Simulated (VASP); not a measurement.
Given:

```xyz
2
Lattice="0.0000 2.8088 2.8088 2.8088 0.0000 2.8088 2.8088 2.8088 0.0000" Properties=species:S:1:pos:R:3 pbc="T T T"
Be     0.0000     0.0000     0.0000
Te     1.4044     1.4044     1.4044
```

All values below come from LDA (Ceperley-Alder, Perdew-Zunger), VASP's LDA PAW potentials (set 64) (plane waves; VASP 6.6.1). Settings: 520 eV cut-off, 8×8×8 Γ-centred mesh, Gaussian smearing of 0.050 eV, potentials Be Te.

Question: The job: BeTe (zinc blende), 2 atoms, LDA, static run, 520 eV, 8×8×8 Γ-centred mesh. Roughly how much core time does it take on a busy server core?

Answer: About 5 core-seconds (one run on a shared machine, a rough figure). It had 29 irreducible k-points, 8 bands, up to 1243 plane waves and 13 electronic steps.

The compound is BeTe in the zinc blende structure. This cell is one point of a volume scan, at 1.03 of the reference volume.
